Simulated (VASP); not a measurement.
VASP runs on CsI (CsCl type) share one base input (PBE GGA, plane waves, VASP's PBE PAW potentials (set 64)) and change the settings named in each case.

### KPOINTS
```
kpoints
0
G
  5 5 5
0 0 0
```

**INCAR**
```
ALGO  =  Normal
EDIFF  =  1E-6
ENCUT  =  400
GGA  =  PE
ISIF  =  2
ISMEAR  =  0
LASPH  =  .TRUE.
LCHARG  =  .FALSE.
LMAXMIX  =  4
LREAL  =  .FALSE.
LWAVE  =  .FALSE.
NELM  =  100
PREC  =  Accurate
SIGMA  =  0.05
SYSTEM  =  CsI
```

### POSCAR
```
CsI
1
    4.5879180000     0.0000000000     0.0000000000
    0.0000000000     4.5378690000     0.0000000000
    0.0000000000     0.0000000000     4.5305140000
Cs I
1 1
Direct
  0.0000000000   0.0000000000   0.0000000000
  0.5155000000   0.5000000000   0.5000000000
```

POTCAR, in this order: Cs_sv I (PBE.64 set). Program: vasp_std.

| change | E(σ→0) (eV/atom) | pressure (GPa) | largest force (eV/Å) |
|---|---|---|---|
| base run | -2.7096 | 0.94 | 0.060 |
| IVDW = 11 | -2.9562 | 0.85 | 0.056 |
| IVDW = 13 | -2.9086 | 0.25 | 0.060 |
| GGA removed, LMIXTAU = .TRUE., METAGGA = SCAN | -38.9793 | 0.39 | 0.069 |
| GGA = RE | -2.4981 | 1.94 | 0.064 |
| IVDW = 12 | -2.9520 | 0.13 | 0.060 |
| GGA = PS | -2.8850 | -0.29 | 0.049 |
 Energies of different potentials or functionals have different zeros. Unless said otherwise, spin-orbit coupling is left out, though it shifts the bands of the heavy elements here.

Left out are runs that ran out of time, are held back, or changed the cell or the kind of run, fixed moments of cells without a moment, rows past the twelfth, gaps on odd meshes, pressures of charged cells and columns that move by less than the noise.

The compound is CsI in the CsCl type structure. The cell was not relaxed at this level, it is distorted from the ideal structure.
